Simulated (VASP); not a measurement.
# Settings for BaTiO₃: transport in the constant relaxation-time approximation

BaTiO₃, P4mm (no. 99), 5 atoms in the cell. LDA, Boltzmann transport, constant relaxation time; PAW potentials Ba_sv, Ti_sv, O (LDA set). VASP 6.6.1.

Wanted: electron mobility at 300 K within 4 %; hole mobility at 300 K within 4 %; Seebeck coefficient under electron doping at 300 K within 3 %; Seebeck coefficient under hole doping at 300 K within 3 %.

POSCAR:
```
BaTiO3
1.0
    3.9998000000      0.0000000000      0.0000000000
    0.0000000000      3.9998000000      0.0000000000
    0.0000000000      0.0000000000      4.0180000000
Ba Ti O
1 1 3
Direct
    0.0000000000      0.0000000000      0.0000000000
    0.5000000000      0.5000000000      0.4900000000
    0.0000000000      0.5000000000      0.5170000000
    0.5000000000      0.0000000000      0.5170000000
    0.5000000000      0.5000000000      0.0190000000
```

The series start from Dense mesh (KPOINTS_ELPH): 16x16x16; TRANSPORT_NEDOS and ELPH_FERMI_NEDOS together: 2001; Mesh of the SCF: 5x5x5; Cutoff ENCUT (eV): 520; ELPH_NBANDS: 8 empty; ELPH_ISMEAR: -24; PREC: Accurate; KPAR: 4. Each series keeps the choices made before it, and each single choice may use up half of a tolerance.

## Dense mesh (KPOINTS_ELPH)

| Dense mesh (KPOINTS_ELPH) | Electron mobility at 300 K (cm^2/(V s)) | Hole mobility at 300 K (cm^2/(V s)) | Seebeck coefficient under electron doping at 300 K (uV/K) | Seebeck coefficient under hole doping at 300 K (uV/K) | SCF iterations |
|---|---|---|---|---|---|
| 7x7x7 | 20.77 | 30.59 | -652.7 | 845.6 | 18 |
| 11x11x11 | 54.85 | 21.58 | -663.4 | 810.2 | 18 |
| 16x16x16 | 66.58 | 20.12 | -675.5 | 808.2 | 18 |
| 23x23x23 | 59.11 | 17.44 | -675.1 | 814.6 | 18 |
| 32x32x32 (reference) | 51.37 | 16.56 | -681.6 | 815 | 18 |

Chosen: 32x32x32; the next looser run is off by more than half of the tolerance, so convergence isn't shown beyond this value.

## TRANSPORT_NEDOS and ELPH_FERMI_NEDOS together

| TRANSPORT_NEDOS and ELPH_FERMI_NEDOS together | Electron mobility at 300 K (cm^2/(V s)) | Hole mobility at 300 K (cm^2/(V s)) | Seebeck coefficient under electron doping at 300 K (uV/K) | Seebeck coefficient under hole doping at 300 K (uV/K) | SCF iterations |
|---|---|---|---|---|---|
| 51 | 52.59 | 20.47 | -611.7 | 647.5 | 18 |
| 201 | 51.73 | 17.8 | -670.6 | 775.1 | 18 |
| 501 | 51.46 | 16.82 | -679.3 | 805.4 | 18 |
| 2001 | 51.37 | 16.56 | -681.6 | 815 | 18 |
| 5001 (reference) | 51.35 | 16.54 | -681.8 | 815.9 | 18 |

Chosen: 501, the loosest value from which every tighter one stays within half of the tolerance.

## Mesh of the SCF

| Mesh of the SCF | Electron mobility at 300 K (cm^2/(V s)) | Hole mobility at 300 K (cm^2/(V s)) | Seebeck coefficient under electron doping at 300 K (uV/K) | Seebeck coefficient under hole doping at 300 K (uV/K) | SCF iterations | Time (s) |
|---|---|---|---|---|---|---|
| 3x3x3 | 52.26 | 16.84 | -679 | 805.1 | 18 | 330 |
| 4x4x4 | 51.58 | 16.79 | -679.2 | 805.6 | 17 | 346 |
| 5x5x5 | 51.46 | 16.82 | -679.3 | 805.4 | 18 | 323 |
| 8x8x8 (reference) | 51.44 | 16.84 | -679.3 | 805.1 | 18 | 349 |

Chosen: 3x3x3.

## Cutoff ENCUT (eV)

| Cutoff ENCUT (eV) | Electron mobility at 300 K (cm^2/(V s)) | Hole mobility at 300 K (cm^2/(V s)) | Seebeck coefficient under electron doping at 300 K (uV/K) | Seebeck coefficient under hole doping at 300 K (uV/K) | SCF iterations |
|---|---|---|---|---|---|
| 320 | 52.57 | 16.08 | -679.1 | 799.9 | 19 |
| 400 | 52.03 | 16.75 | -679.2 | 802.3 | 18 |
| 520 | 52.26 | 16.84 | -679 | 805.1 | 18 |
| 640 (reference) | 52.22 | 16.83 | -679 | 805.2 | 18 |

Chosen: 400.

## ELPH_NBANDS

| ELPH_NBANDS | Electron mobility at 300 K (cm^2/(V s)) | Hole mobility at 300 K (cm^2/(V s)) | Seebeck coefficient under electron doping at 300 K (uV/K) | Seebeck coefficient under hole doping at 300 K (uV/K) | SCF iterations |
|---|---|---|---|---|---|
| 2 empty | 51.95 | 16.75 | -679.2 | 802.3 | 18 |
| 4 empty | 52.03 | 16.75 | -679.2 | 802.3 | 18 |
| 8 empty | 52.03 | 16.75 | -679.2 | 802.3 | 18 |
| 16 empty (reference) | 52.03 | 16.75 | -679.2 | 802.3 | 18 |

Chosen: 2 empty.

## All choices together

| Input | Electron mobility at 300 K (cm^2/(V s)) | Hole mobility at 300 K (cm^2/(V s)) | Seebeck coefficient under electron doping at 300 K (uV/K) | Seebeck coefficient under hole doping at 300 K (uV/K) |
|---|---|---|---|---|
| defaults, no KPOINTS_ELPH (naive) | 8.67 | 10.42 | -554 | 545.4 |
| chosen settings | 51.95 | 16.75 | -679.2 | 802.3 |
| reference settings throughout | 51.29 | 16.56 | -681.9 | 815.7 |

The chosen settings stay within the tolerance of the reference run, but the reference itself isn't shown to be converged in: Dense mesh (KPOINTS_ELPH), ELPH_ISMEAR.

## The input

INCAR:
```
  PREC = Accurate
  ENCUT = 400
  EDIFF = 1E-8
  LREAL = F
  LASPH = T
  LWAVE = F
  LCHARG = F
  ALGO = Normal
  NELM = 100
  ISMEAR = 0
  SIGMA = 0.01
  EFERMI = MIDGAP
  GGA = CA
  ELPH_MODE = TRANSPORT
  ELPH_SCATTERING_APPROX = CRTA
  TRANSPORT_RELAXATION_TIME = 1E-14
  ELPH_ISMEAR = -24
  ELPH_SELFEN_TEMPS = 300 500 700 900
  ELPH_SELFEN_CARRIER_DEN = -1e20 -1e19 -1e18 -1e17 1e17 1e18 1e19 1e20
  TRANSPORT_NEDOS = 501
  ELPH_FERMI_NEDOS = 501
  KPAR = 4
  ELPH_NBANDS = 22
```

KPOINTS:
```
Automatic mesh
0
Gamma
  3 3 3
  0 0 0
```

KPOINTS_ELPH:
```
Automatic mesh
0
Gamma
  32 32 32
  0 0 0
```

Commands:
```
cat potpaw_LDA.64/Ba_sv/POTCAR potpaw_LDA.64/Ti_sv/POTCAR potpaw_LDA.64/O/POTCAR > POTCAR
mpirun -np 4 vasp_std > vasp.out
```

Limits: Conductivity, mobility and heat conductivity scale with the typed relaxation time, here the same at all temperatures, so the change of scattering with temperature is missing; runs without spin-orbit coupling miss its shifts and splittings of the band edges, which are large with heavy elements; mobilities and Seebeck coefficients hold at 1e+17 electrons or 1e+17 holes per cm3, the lowest densities typed; the run on default settings misses them and stands at 3e+17 and 2e+18.

The chosen input took VASP 6.6.1 208 s on 4 cores (Intel Xeon 6975P-C (Granite Rapids)), a shared host.

## An input that fails: too few points on the energy grid

It runs to its end, but against the unchanged starting input it is off by 9.1 % in the electron mobility at 300 K, 72 % in the hole mobility at 300 K, 62 % in the Seebeck coefficient under electron doping at 300 K, 68 % in the Seebeck coefficient under hole doping at 300 K.

Changes against the starting input:
```
- TRANSPORT_NEDOS = 2001
- ELPH_FERMI_NEDOS = 2001
+ TRANSPORT_NEDOS = 5
+ ELPH_FERMI_NEDOS = 5
```
